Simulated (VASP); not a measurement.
Level of theory: PBEsol GGA, VASP's PBE PAW potentials (set 64) (plane waves; VASP).

VASP input:

POSCAR:
```
CuF
1
    2.6164936972     0.0000000000    -0.0000000000
    0.0000000000     2.6164936972    -0.0000000000
   -0.0000000000     0.0000000000     2.6164936972
Cu F
1 1
Direct
  0.0000000000   0.0000000000   0.0000000000
  0.5000000000   0.5000000000   0.5000000000
```

File KPOINTS:
```
Automatic mesh
0
Gamma
14 14 14
0 0 0
```

INCAR:
```
SYSTEM = CuF
PREC = Accurate
ENCUT = 620
EDIFF = 1E-6
NELM = 100
ALGO = Normal
LREAL = .FALSE.
LASPH = .TRUE.
ISMEAR = 1
SIGMA = 0.1
GGA = PS
LMAXMIX = 4
LWAVE = .FALSE.
LCHARG = .FALSE.
IBRION = 2
ISIF = 3
NSW = 40
EDIFFG = -0.02
PSTRESS = 200
```

POTCAR, in this order: Cu F (PBE.64 set). Program: vasp_std.

Q: Estimate the energy per atom (σ→0) and band gap (on the k-mesh).

A: 
```yaml
energy per atom (σ→0): -362.5 kJ/mol-atom
band gap (on the k-mesh): none (metal, semimetal or under 0.01 eV)
```

File OSZICAR:
```
...
DAV:   7    -0.752122380971E+01    0.35029E+00   -0.11658E+00  3648   0.394E+01    0.939E-01
DAV:   8    -0.751816193864E+01    0.30619E-02   -0.85076E-02  3511   0.331E+00    0.368E-01
DAV:   9    -0.751398744730E+01    0.41745E-02   -0.33175E-03  4959   0.162E+00    0.898E-02
DAV:  10    -0.751393339640E+01    0.54051E-04   -0.72942E-04  3905   0.396E-01    0.532E-02
DAV:  11    -0.751393485664E+01   -0.14602E-05   -0.27536E-04  4496   0.419E-01    0.373E-02
DAV:  12    -0.751391383243E+01    0.21024E-04   -0.49209E-05  4604   0.139E-01    0.360E-03
DAV:  13    -0.751391399922E+01   -0.16679E-06   -0.37055E-06  3250   0.208E-02
   1 F= -.52778795E+01 E0= -.52783639E+01  d E =-.527788E+01
```

The structure was generated: CuF was put into the CsCl type type (Pm-3m), which need not be its known phase. It was relaxed first under an external pressure of 20 GPa. With PSTRESS set, F and E0 in the last line of OSZICAR include the pressure–volume term; the energy per atom above doesn't.
